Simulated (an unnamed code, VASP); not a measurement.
## P4C: VASP beside the unnamed code

Contents of INCAR:

```
SYSTEM = P4C
ALGO = Normal
EDIFF = 1E-6
EDIFFG = -0.04
ENCUT = 600
GGA = PE
IBRION = 2
ISIF = 3
ISMEAR = 0
ISPIN = 2
LASPH = .TRUE.
LCHARG = .FALSE.
LORBIT = 11
LREAL = .FALSE.
LWAVE = .FALSE.
MAGMOM = 0 0 0 0 1
NELM = 150
NSW = 90
PREC = Accurate
SIGMA = 0.1
```

Contents of KPOINTS:

```
k-points
0
G
  4 4 4
  0 0 0
```

File POSCAR:

```
P4C
1.0
   -2.8612996800      2.8612996800      2.8612996800
    2.8612996800     -2.8612996800      2.8612996800
    2.8612996800      2.8612996800     -2.8612996800
P C
4 1
Direct
    0.0000000000      0.0000000000      0.5000000000
    0.5000000000      0.0000000000      0.0000000000
    0.0000000000      0.5000000000      0.0000000000
    0.5000000000      0.5000000000      0.5000000000
    0.0000000000      0.0000000000      0.0000000000
```

Input for the unnamed code:

```yaml
crystal:
  lattice:
    - [-2.86129968, 2.86129968, 2.86129968]
    - [2.86129968, -2.86129968, 2.86129968]
    - [2.86129968, 2.86129968, -2.86129968]
  atoms:
    - { symbol: P, position: [0.0, 0.0, 0.5] }
    - { symbol: P, position: [0.5, 0.0, 0.0] }
    - { symbol: P, position: [0.0, 0.5, 0.0] }
    - { symbol: P, position: [0.5, 0.5, 0.5] }
    - { symbol: C, position: [0.0, 0.0, 0.0], spin: 1.0 }
basis:
  ecutwfc: 420
kpoints:
  mp_grid: { grid: [4, 4, 4] }
hamiltonian:
  xc: pbe
scf:
  occupations: { method: gaussian, width: 0.1 }
  lower_state_search: "off"
output:
  forces: true
  stress: true
  eigenvalues: true
  populations: true
magnetization:
  spin_polarized: true
relax:
  adjacent_minimum: "off"
  f_tol: 0.04
  max_steps: 70
  cell: { stress_tol: 0.4 }
```

Change from the starting cell: species swapped into the Hg4Pt type (Im-3m, No. 229).

Alike in both runs: task relaxation of cell and atoms; functional PBE; k mesh 4 × 4 × 4; occupations gaussian, width 0.1 eV; collinear spin.

|  | VASP | unnamed code |
| --- | --- | --- |
| version | VASP 6.6.1 | unnamed code |
| potentials or method | VASP PAW PBE potentials, release 64 (P, C) | scalar-relativistic, plane waves, PAW |
| plane-wave cutoff (eV) | 600 | 420 |
| valence electrons in the cell | 24 | 24 |

VASP gave:

* gap on the k mesh at the Fermi level, each at its own relaxed structure (eV): none
* net moment per atom (μB): 0.00
* relaxed volume (Å³/atom): 13.48
* relaxed cell length with the largest relative difference (Å): 4.440
* energy change over the relaxation (meV/atom): -375

**Question.** Which values does the unnamed code return?

**Answer.** gap on the k mesh at the Fermi level, each at its own relaxed structure (eV): none; net moment per atom (μB): 0.00; relaxed volume (Å³/atom): 13.47; relaxed cell length with the largest relative difference (Å): 4.440; energy change over the relaxation (meV/atom): -372.

A gap of «none» marks a metal or a gap that the smearing closes. The unnamed code warned: «seeded_moment_not_kept».

Caveats: the k mesh is coarse (spacing up to 0.39 Å⁻¹), so the values aren't converged; the volume moved by over 15 % (VASP).

Run times:

|  | VASP | unnamed code |
| --- | --- | --- |
| wall time | not given | 14 s |
| run on | 1 core | 1 thread |
| processor | Intel Xeon 6975P-C (Granite Rapids) | Intel Xeon at 2.7 GHz |
| launch command | `mpirun -np 1 vasp_std > vasp.out` | `dft run input.yaml --threads 1 --pin off --max-ram 2560MiB --backend cpu --events-out ev --progress --plain --runs-dir out` |

Each run was timed once on a shared host, so it is rough. The unnamed code's time covers its whole relaxation, of 5 steps. The unnamed code was a development build. These times show the scale of the cost.
